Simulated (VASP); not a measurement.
VASP ran on this input.

File KPOINTS:
```
Automatic mesh
0
Gamma
6 6 6
0 0 0
```

INCAR:
```
SYSTEM = HgSe
PREC = Accurate
ENCUT = 400
EDIFF = 1E-6
NELM = 100
ALGO = Normal
LREAL = .FALSE.
LASPH = .TRUE.
ISMEAR = 0
SIGMA = 0.05
GGA = PE
LMAXMIX = 6
LWAVE = .FALSE.
LCHARG = .FALSE.
ISIF = 2
ISPIN = 2
MAGMOM = 1.0 1.0 1.0
```

POSCAR:
```
HgSe
1
    0.0000000000     3.1008000000     3.1008000000
    3.1008000000     0.0000000000     3.1008000000
    3.1008000000     3.1008000000     0.0000000000
Hg Se
1 1
Direct
  0.0000000000   0.0000000000   0.0000000000
  0.2500000000   0.2500000000   0.2500000000
```

POTCAR, in this order: Hg Se (PBE.64 set). Program: vasp_std.

Question: One choice in this input is risky. Which, and does it do harm here?

Answer: The risk: MAGMOM holds more values than there are atoms. Here it does no harm: the run (PBE GGA, plane waves, VASP's PBE PAW potentials (set 64)) converges to the same energy and pressure as with the safe setting.
OSZICAR:
```
       N       E                     dE             d eps       ncg     rms          rms(c)
DAV:   1     0.973945642498E+02    0.97395E+02   -0.72739E+03   896   0.910E+02
DAV:   2    -0.203326154325E+00   -0.97598E+02   -0.92278E+02  1034   0.242E+02
DAV:   3    -0.403924356217E+01   -0.38359E+01   -0.38098E+01  1046   0.495E+01
DAV:   4    -0.405650026455E+01   -0.17257E-01   -0.17256E-01  1016   0.341E+00
DAV:   5    -0.405659346416E+01   -0.93200E-04   -0.93199E-04  1058   0.230E-01    0.868E+00
DAV:   6    -0.407326817228E+01   -0.16675E-01   -0.60180E-01  1076   0.111E+01    0.589E+00
DAV:   7    -0.407447214289E+01   -0.12040E-02   -0.14130E-01   896   0.285E+00    0.330E+00
DAV:   8    -0.407866109239E+01   -0.41889E-02   -0.20542E-02   896   0.135E+00    0.930E-01
DAV:   9    -0.407314277021E+01    0.55183E-02   -0.24248E-03   920   0.470E-01    0.247E-01
DAV:  10    -0.407239265463E+01    0.75012E-03   -0.46161E-04   926   0.244E-01    0.959E-02
DAV:  11    -0.407240969609E+01   -0.17041E-04   -0.46617E-05   998   0.725E-02    0.587E-02
DAV:  12    -0.407243621511E+01   -0.26519E-04   -0.16714E-05   920   0.347E-02    0.193E-02
DAV:  13    -0.407244788309E+01   -0.11668E-04   -0.96062E-06   908   0.249E-02    0.763E-03
DAV:  14    -0.407244985693E+01   -0.19738E-05   -0.19629E-06   894   0.974E-03    0.183E-03
DAV:  15    -0.407245002774E+01   -0.17081E-06   -0.18531E-07   652   0.342E-03
   1 F= -.40724500E+01 E0= -.40722715E+01  d E =-.357089E-03  mag=     0.0000
```

The compound is HgSe in the zinc blende structure. The cell was not relaxed at this level.
